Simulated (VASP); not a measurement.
```yaml
crystal:
  lattice:
    - [0.00000, 2.75807, 2.79944]
    - [2.75807, 0.00000, 2.79944]
    - [2.75807, 2.75807, 0.00000]
  atoms:
    - { symbol: Ca, position: [0.00000, 0.00000, 0.00000] }
    - { symbol: F, position: [0.25000, 0.25000, 0.25000] }
    - { symbol: F, position: [0.75000, 0.75000, 0.75000] }
```

All values below come from PBE GGA, VASP's PBE PAW potentials (set 64) (plane waves; VASP). Run with 600 eV cut-off, 6×6×6 Γ-centred mesh, Gaussian smearing of 0.050 eV, potentials Ca_sv F.

Problem. Give the stress tensor in GPa (positive for a compressed cell).

Solution. 
```
-0.69   0.00   0.00
 0.00  -0.69   0.00
 0.00   0.00  -2.36
```
The pressure is its mean diagonal, -1.25 GPa.

The compound is CaF2 in the fluorite structure. This cell was strained or had an atom moved on purpose.
